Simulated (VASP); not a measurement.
# AlV2 in VASP: notebook, part 2 of 2

VASP 6.6.1.

## 3. Single point, PBEsol

This run uses another cell than the first one.

The input, INCAR:

```
SYSTEM = AlV2
PREC = Accurate
ENCUT = 520
EDIFF = 1E-7
ISMEAR = 0
SIGMA = 0.1
LREAL = .False.
LASPH = .True.
NELM = 60
ALGO = Normal
ISIF = 2
LWAVE = .False.
LCHARG = .True.
LDIPOL = .True.
IDIPOL = 3
DIPOL = 0.5 0.5 0.236
GGA = PS
LELF = .True.
LVHAR = .True.
LVACPOTAV = .True.
NBANDS = 22
```

The input, KPOINTS:

```
Automatic mesh
0
Gamma
  12 12 1
  0 0 0
```

The input, POSCAR:

```
AlV2
1.0
    2.5067912029      0.0000000000      0.0000000000
    0.0000000000      2.5067912029      0.0000000000
    0.0000000000      0.0000000000     31.9000003000
V Al
2 1
Direct
    0.0000000000      0.0000000000      0.1727449582
    0.0000000000      0.0000000000      0.2990418712
    0.5000000000      0.5000000000      0.2358934147
```

Potentials or basis: VASP PAW PBE potentials, release 64 (V_sv, Al).

Command:

```sh
cat potpaw_PBE.64/V_sv/POTCAR potpaw_PBE.64/Al/POTCAR > POTCAR
mpirun -np 1 vasp_std > vasp.out
```

OUTCAR:

```text
SYSTEM = AlV2
   PREC = Accurate
   ENCUT = 520
   EDIFF = 1E-7
   ISMEAR = 0
   LREAL = .False.
   LASPH = .True.
   NELM = 60
   ISIF = 2
   GGA = PS

 ion  position               nearest neighbor table
   1  0.000  0.000  0.173-   3 2.68   3 2.68   3 2.68   3 2.68
   2  0.000  0.000  0.299-   3 2.68   3 2.68   3 2.68   3 2.68
   3  0.500  0.500  0.236-   2 2.68   2 2.68   2 2.68   2 2.68   1 2.68   1 2.68   1 2.68   1 2.68

  LATTYP: Found a simple tetragonal cell.
 ALAT       =     2.5067912029
 C/A-ratio  =    12.7254317245

  Lattice vectors:

 A1 = (   2.5067912029,   0.0000000000,   0.0000000000)
 A2 = (   0.0000000000,   2.5067912029,   0.0000000000)
 A3 = (   0.0000000000,   0.0000000000,  31.9000003000)

Analysis of symmetry for initial positions (statically):
=====================================================================
 Subroutine PRICEL returns:
 Original cell was already a primitive cell.

 Routine SETGRP: Setting up the symmetry group for a
 simple tetragonal supercell.

 Subroutine GETGRP returns: Found 16 space group operations
 (whereof  8 operations were pure point group operations)
 out of a pool of 16 trial point group operations.

The static configuration has the point symmetry C_4v.
 The point group associated with its full space group is D_4h.

Analysis of symmetry for dynamics (positions and initial velocities):
=====================================================================
 Subroutine PRICEL returns:
 Original cell was already a primitive cell.

 Routine SETGRP: Setting up the symmetry group for a
 simple tetragonal supercell.

 Subroutine GETGRP returns: Found 16 space group operations
 (whereof  8 operations were pure point group operations)
 out of a pool of 16 trial point group operations.

The dynamic configuration has the point symmetry C_4v.
 The point group associated with its full space group is D_4h.

 Subroutine INISYM returns: Found 16 space group operations
 (whereof  8 operations are pure point group operations),
 and found     1 'primitive' translations

----------------------------------------------------------------------------------------

                                     Primitive cell

  volume of cell :     200.4597

  direct lattice vectors                    reciprocal lattice vectors
     2.506791203  0.000000000  0.000000000     0.398916351  0.000000000  0.000000000
     0.000000000  2.506791203  0.000000000     0.000000000  0.398916351  0.000000000
     0.000000000  0.000000000 31.900000300     0.000000000  0.000000000  0.031347962

  length of vectors
     2.506791203  2.506791203 31.900000300     0.398916351  0.398916351  0.031347962

  position of ions in fractional coordinates (direct lattice)
     0.000000000  0.000000000  0.172744958
     0.000000000  0.000000000  0.299041871
     0.500000000  0.500000000  0.235893415

  ion indices of the primitive-cell ions
   primitive index   ion index
                 1           1
                 2           2
                 3           3

----------------------------------------------------------------------------------------

 KPOINTS: Automatic mesh

[... 28 lines left out ...]
  0.333333  0.000000  0.000000      4.000000
  0.416667  0.000000  0.000000      4.000000
[... 16 lines left out ...]
  0.333333  0.333333  0.000000      4.000000
  0.416667  0.333333  0.000000      8.000000
 [... further k-points ...]
   k-points           NKPTS =     28   k-points in BZ     NKDIM =     28   number of bands    NBANDS=     22
   number of dos      NEDOS =    301   number of ions     NIONS =      3
   total plane-waves  NPLWV =  96000
   dimension x,y,z NGX =    20 NGY =   20 NGZ =  240
   dimension x,y,z NGXF=    40 NGYF=   40 NGZF=  480
   ions per type =               2   1
   NGX,Y,Z   is equivalent  to a cutoff of  13.26, 13.26, 12.51 a.u.
   NGXF,Y,Z  is equivalent  to a cutoff of  26.53, 26.53, 25.02 a.u.
 SYSTEM =  AlV2
   PREC   = accura    normal or accurate (medium, high low for compatibility)
   ISTART =      0    job   : 0-new  1-cont  2-samecut
   ICHARG =      2    charge: 1-file 2-atom 10-const
   ISPIN  =      1    spin polarized calculation?
   LNONCOLLINEAR =      F non collinear calculations
   LSORBIT =      F    spin-orbit coupling
   LASPH  =      T    aspherical Exc in radial PAW
   ENCUT  =  520.0 eV  38.22 Ry    6.18 a.u.   4.66  4.66 59.31*2*pi/ulx,y,z
   NELM   =     60;   NELMIN=  2; NELMDL= -5     # of ELM steps
   EDIFF  = 0.1E-06   stopping-criterion for ELM
   LREAL  =      F    real-space projection
   EDIFFG = 0.1E-05   stopping-criterion for IOM
   NSW    =      0    number of steps for IOM
   IBRION =     -1    ionic relax: 0-MD 1-quasi-New 2-CG
   NFREE  =      0    steps in history (QN), initial steepest desc. (CG)
   ISIF   =      2    stress and relaxation
   ISYM   =      2    0-nonsym 1-usesym 2-fastsym
   POTIM  = 0.5000    time-step for ionic-motion
   TEBEG  =    0.0;   TEEND  =   0.0 temperature during run
   PSTRESS=    0.0 pullay stress
   NELECT =      29.0000    total number of electrons
   NUPDOWN=      -1.0000    fix difference up-down
   EMIN   =  10.00;   EMAX   =-10.00  energy-range for DOS
   EFERMI =   0.00;   METHOD = LEGACY
   ISMEAR =     0;   SIGMA  =   0.10  broadening in eV -4-tet -1-fermi 0-gaus
   EFERMI_NEDOS =   21; number of points for ismear=-14 and -15
   IALGO  =     38    algorithm
   IMIX   =      4    mixing-type and parameters
     AMIX     =   0.40;   BMIX     =  1.00
     AMIX_MAG =   1.60;   BMIX_MAG =  1.00
  volume/ion in A,a.u.               =      66.82       450.92
  Fermi-wavevector in a.u.,A,eV,Ry     =   0.859406  1.624042 10.048978  0.738579
  Thomas-Fermi vector in A             =   1.976756
   LORBIT       =      0    0 simple, 1 ext, 2 COOP (PROOUT), +10 PAW based schemes
   GGA     = PS    functional components
   LHFCALC =     F    Hartree Fock is set to
   AEXX    =    0.0000 exact exchange contribution
   IVDW    =     0    specifies the selected vdW correction
   LEPSILON=     F    determine dielectric tensor
   LRPA    =     F    only Hartree local field effects (RPA)
 non-spin polarized calculation
 Gauss-broadening in eV      SIGMA  =   0.10
  energy-cutoff  :      520.00
  volume of cell :      200.46
 maximum number of plane-waves:      5483
 NGX is ok and might be reduce to    20
   NGX =  9   NGY =  9   NGZ =119

 dipolmoment           0.000000      0.000000     -0.000003 electrons x Angstroem

 number of electron      28.9999989 magnetization

 dipolmoment           0.000000      0.000000      0.000001 electrons x Angstroem

 Free energy of the ion-electron system (eV)
  ---------------------------------------------------
  ext. energy  EPLUGINS =         0.00000000
  ---------------------------------------------------
  free energy    TOTEN  =       -21.04457877 eV

  energy without entropy =      -21.01573659  energy(sigma->0) =      -21.03015768

 E-fermi :  -2.1901     XC(G=0):  -3.1268

 val. band max:       -2.2069611690   @ k =   0.5000   0.4167   0.0000
 cond. band min:      -2.1470723951   @ k =   0.1667   0.1667   0.0000
 fundamental gap:      0.0598887740
 Fermi energy:        -2.1901041083

 k-point     1 :       0.0000    0.0000    0.0000
  band No.  band energies     occupation
      1     -65.8929      2.00000
      2     -65.8927      2.00000
      3     -39.9873      2.00000
      4     -39.9810      2.00000
      5     -39.3177      2.00000
      6     -39.3177      2.00000
[... 589 lines left out ...]
     21       1.8339      0.00000
     22       3.7800      0.00000

 [... further k-points ...]

------------------------ aborting loop because EDIFF is reached ----------------------------------------

 vacuum level on the upper side and lower side of the slab       (xc-potential included)        -0.123        -0.124

  FORCE on cell =-STRESS in cart. coord.  units (eV):
  Direction    XX          YY          ZZ          XY          YZ          ZX
  --------------------------------------------------------------------------------------
  -------------------------------------------------------------------------------------
  Total        0.0661504      0.0661504      0.0317474      0.0000000      0.0000000      0.0000000
  in kB        0.5287084      0.5287084      0.2537418      0.0000000      0.0000000      0.0000000
  external PRESSURE =       0.4370529 kB  Pullay stress =       0.0000000 kB

 VOLUME and BASIS-vectors are now :
 -----------------------------------------------------------------------------
  energy-cutoff  :      520.00
  volume of cell :      200.46
      direct lattice vectors                 reciprocal lattice vectors
     2.506791203  0.000000000  0.000000000     0.398916351  0.000000000  0.000000000
     0.000000000  2.506791203  0.000000000     0.000000000  0.398916351  0.000000000
     0.000000000  0.000000000 31.900000300     0.000000000  0.000000000  0.031347962

 POSITION                                       TOTAL-FORCE (eV/Angst)
 -----------------------------------------------------------------------------------
      0.00000      0.00000      5.51056         0.000000      0.000000     -0.010611
      0.00000      0.00000      9.53944         0.000000     -0.000000      0.010611
      1.25340      1.25340      7.52500        -0.000000     -0.000000      0.000000
 -----------------------------------------------------------------------------------
    total drift:                                0.000000      0.000000     -0.000039

  FREE ENERGIE OF THE ION-ELECTRON SYSTEM (eV)
  ---------------------------------------------------
  free  energy   TOTEN  =       -21.0445787682 eV

  energy  without entropy=      -21.0157365893  energy(sigma->0) =      -21.03015768

 vacuum level on the upper side and lower side of the slab         3.129         3.128
```

OSZICAR:

```text
N       E                     dE             d eps       ncg     rms          rms(c)
DAV:   1     0.261857787669E+03    0.26186E+03   -0.16732E+04  1680   0.104E+03
DAV:   2    -0.182017284909E+02   -0.28006E+03   -0.27098E+03  1396   0.346E+02
DAV:   3    -0.256372803959E+02   -0.74356E+01   -0.71945E+01  1576   0.669E+01
[... 17 lines left out ...]
DAV:  21    -0.210445765831E+02   -0.27888E-05   -0.61127E-08   862   0.719E-04    0.146E-04
DAV:  22    -0.210445776099E+02   -0.10269E-05   -0.11877E-08   826   0.296E-04    0.988E-05
DAV:  23    -0.210445783906E+02   -0.78063E-06   -0.89243E-09   784   0.382E-04    0.154E-04
DAV:  24    -0.210445786945E+02   -0.30391E-06   -0.22706E-09   700   0.169E-04    0.391E-05
DAV:  25    -0.210445787682E+02   -0.73738E-07   -0.29635E-10   694   0.897E-05
   1 F= -.21044579E+02 E0= -.21030158E+02  d E =-.288422E-01
```

It took 2.8 min on 1 thread of Intel Xeon 6975P-C (Granite Rapids), shared host; peak memory 0.33 GiB.

What came out:

```
Free energy                     : -21.0446 eV
Largest force                   : 0.011 eV/Å
Band gap on the k mesh          : zero (an odd number of electrons rules out a gap without spin polarisation)
Work function of the upper face : 5.32 eV
Work function of the lower face : 5.32 eV
```

Forces on the atoms (eV/Å):
```
V    0.000  0.000 -0.011
V    0.000  0.000  0.011
Al   0.000  0.000  0.000
```

Caveat: the PAW data sets were made with another functional, which shifts forces and pressure a little.

## 4. Single point, PBEsol

This run uses another cell than the first one.

The input, INCAR:

```
SYSTEM = AlV2
  ALGO = Normal
  DIPOL = 0.5 0.5 0.236
  EDIFF = 1E-6
  ENCUT = 520
  GGA = PS
  IDIPOL = 3
  ISIF = 2
  ISMEAR = 0
  LASPH = .TRUE.
  LCHARG = .FALSE.
  LDIPOL = .TRUE.
  LREAL = .FALSE.
  LWAVE = .FALSE.
  NBANDS = 22
  NELM = 60
  PREC = Accurate
  SIGMA = 0.1
```

The input, KPOINTS:

```
k-points
0
G
  12 12 1
  0 0 0
```

The input, POSCAR:

```
AlV2
1.0
    2.5053638773      0.0000000000      0.0000000000
    0.0000000000      2.5053638773      0.0000000000
    0.0000000000      0.0000000000     31.9000003000
V Al
2 1
Direct
    0.0000000000      0.0000000000      0.1728660043
    0.0000000000      0.0000000000      0.2989208251
    0.5000000000      0.5000000000      0.2358934147
```

Command:

```sh
cat potpaw_PBE.64/V_sv/POTCAR potpaw_PBE.64/Al/POTCAR > POTCAR
mpirun -np 1 vasp_std > vasp.out
```

It took 3.2 min on 1 thread of Intel Xeon 6975P-C (Granite Rapids), shared host; peak memory 0.32 GiB.

It converged, with:

```
Free energy            : -21.0443 eV
Largest force          : 0.038 eV/Å
Band gap on the k mesh : zero (an odd number of electrons rules out a gap without spin polarisation)
```

Forces on the atoms (eV/Å):
```
V    0.000  0.000 -0.038
V    0.000  0.000  0.038
Al   0.000  0.000  0.000
```

Levels at points of the mesh, in eV from the Fermi level:
```
           k point  band 13  band 14  band 15  band 16  band 17  band 18
(0.00, 0.00, 0.00)    -1.67    -0.84    -0.17     0.05     1.96     1.96
(0.50, 0.00, 0.00)    -1.10     0.11     0.58     0.78     1.49     1.49
(0.50, 0.50, 0.00)    -0.70    -0.70    -0.06     1.69     2.80     2.80
```

Caveat: the PAW data sets were made with another functional, which shifts forces and pressure a little.

## 5. The runs side by side

```csv
cell,k mesh,gap on the mesh (eV),largest force (eV/Å)
"a = 2.864, b = 2.864, c = 15.050 Å, 3 atoms, atomic positions A",6 × 6 × 1,none,1.21
"a = 2.507, b = 2.507, c = 31.900 Å, 3 atoms, atomic positions B",12 × 12 × 1,none,0.01
"a = 2.505, b = 2.505, c = 31.900 Å, 3 atoms, atomic positions C",12 × 12 × 1,none,0.04
```

Alike in all rows: task single point; level PBEsol; potentials or basis VASP PAW PBE potentials, release 64 (V_sv, Al); no spin polarisation; cutoff (eV) 520; smearing gaussian 0.1 eV.

Caveats: some runs use coarse meshes; the PAW data sets were made with another functional, which shifts forces and pressure a little.

Absolute energies hang on the potentials; compare differences alone.

The gap in the log of VASP goes by the Fermi energy; the results here count the filled bands.